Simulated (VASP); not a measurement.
OSZICAR of a VASP run on NiAl (CsCl type):

### OSZICAR
```
       N       E                     dE             d eps       ncg     rms          rms(c)
DAV:   1     0.385341144816E+02    0.38534E+02   -0.56523E+03  1722   0.138E+03
DAV:   2    -0.123030998000E+02   -0.50837E+02   -0.47957E+02  1704   0.209E+02
DAV:   3    -0.135962346234E+02   -0.12931E+01   -0.12796E+01  1988   0.434E+01
DAV:   4    -0.136164523079E+02   -0.20218E-01   -0.20197E-01  1928   0.477E+00
DAV:   5    -0.136169732102E+02   -0.52090E-03   -0.52087E-03  1894   0.803E-01    0.129E+01
DAV:   6    -0.146748931347E+02   -0.10579E+01   -0.49075E+01  1856   0.129E+02    0.131E+01
DAV:   7    -0.121219431142E+02    0.25530E+01   -0.14387E+01  1856   0.770E+01    0.129E+00
DAV:   8    -0.121092848012E+02    0.12658E-01   -0.24454E-01  1956   0.591E+00    0.112E+00
DAV:   9    -0.120920279895E+02    0.17257E-01   -0.53967E-02  1966   0.406E+00    0.161E-01
DAV:  10    -0.120917634749E+02    0.26451E-03   -0.71691E-04  1808   0.346E-01    0.109E-01
DAV:  11    -0.120917542352E+02    0.92397E-05   -0.73917E-05  2282   0.155E-01    0.296E-02
DAV:  12    -0.120917537317E+02    0.50348E-06   -0.25193E-06  1658   0.222E-02
   1 F= -.94908177E+01 E0= -.94907896E+01  d E =-.949082E+01
```

### Question
Which electronic solver shows in the log?

### Answer
It is blocked Davidson (ALGO = Normal, or the opening steps of other solvers). The INCAR had ALGO = Normal.

### Question
How was spin treated?

### Answer
Without spin polarisation: there is no mag entry.

### Question
Can the final energy be trusted as converged?

### Answer
Self-consistency was reached. It stopped with EDIFF = 1E-6, NELM = 100, NSW = 40 and EDIFFG = -0.02 after 1 ionic step (LDA (Ceperley-Alder, Perdew-Zunger), plane waves, VASP's LDA PAW potentials (set 64)).

The compound is NiAl in the CsCl type structure. It was relaxed first under an external pressure of 20 GPa, which this run keeps (PSTRESS = 200). F and E0 in the last line therefore include the pressure–volume term and are enthalpies, while the energies in the DAV lines leave it out. The run is not spin-polarised, so no magnetic state was tried. The electron count is odd and the run is not spin-polarised, which forces a metal.
